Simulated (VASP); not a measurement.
OSZICAR of a VASP run on GaZn₃₅O₃₆:

OSZICAR:
```
       N       E                     dE             d eps       ncg     rms          rms(c)
DAV:   1    -0.414303607687E+03   -0.41430E+03   -0.23733E+01   948   0.435E+01    0.102E+01
DAV:   2    -0.414187458005E+03    0.11615E+00   -0.11917E+01   927   0.143E+01    0.365E+00
DAV:   3    -0.414218991274E+03   -0.31533E-01   -0.93017E-01   996   0.427E+00    0.209E+00
DAV:   4    -0.414222896536E+03   -0.39053E-02   -0.15802E-01   879   0.100E+00    0.118E+00
DAV:   5    -0.414218186419E+03    0.47101E-02   -0.69679E-03   996   0.414E-01    0.699E-01
DAV:   6    -0.414216124407E+03    0.20620E-02   -0.14821E-03  1113   0.175E-01    0.413E-01
DAV:   7    -0.414215607272E+03    0.51713E-03   -0.10615E-03   888   0.813E-02    0.247E-01
DAV:   8    -0.414215431106E+03    0.17617E-03   -0.17922E-04   870   0.388E-02    0.143E-01
DAV:   9    -0.414215368964E+03    0.62141E-04   -0.53768E-05   807   0.412E-02    0.837E-02
DAV:  10    -0.414215348880E+03    0.20084E-04   -0.38015E-05   726   0.184E-02    0.499E-02
DAV:  11    -0.414215341417E+03    0.74633E-05   -0.13806E-05   519   0.130E-02
   1 F= -.41421534E+03 E0= -.41421534E+03  d E =-.902461E-15
```

### Question
Which electronic solver shows in the log?

### Answer
It is blocked Davidson (ALGO = Normal, or the opening steps of other solvers). The INCAR had ALGO = Normal.

### Question
Can the final energy be trusted as converged?

### Answer
Self-consistency was reached. It stopped with EDIFF = 1E-5, NELM = 50 (HSE06 screened hybrid, plane waves, VASP's PBE PAW potentials (set 64)).  The cell is charged, with a uniform compensating background. The supercell is sampled at Γ alone, which is coarse: total energies, pressure and levels can be off, energies of defects by several tenths of an eV.

The cell is a supercell with a defect, built from ZnO (wurtzite): Ga_Zn, charge +1. The cell's shape comes from a PBE relaxation. The run is not spin-polarised, so no state with unpaired spins was tried.
